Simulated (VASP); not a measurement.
Calculation: PBEsol GGA, VASP's PBE PAW potentials (set 64) (plane waves; VASP 6.6.1).

Gaps are without spin-orbit coupling.

The volume per atom is 8.56 Å³/atom and the band gap (over mesh and band path) is 6.04 eV. The smallest direct gap (over mesh and band path) is 6.04 eV.

### Question
Which relaxed crystal gives these values?
(A) Al2O3, R-3c (167)
(B) GaN, F-43m (216)
(C) BeI2, Ibam (72)
(D) BN, F-43m (216)

### Answer
A, Al2O3, R-3c (167)
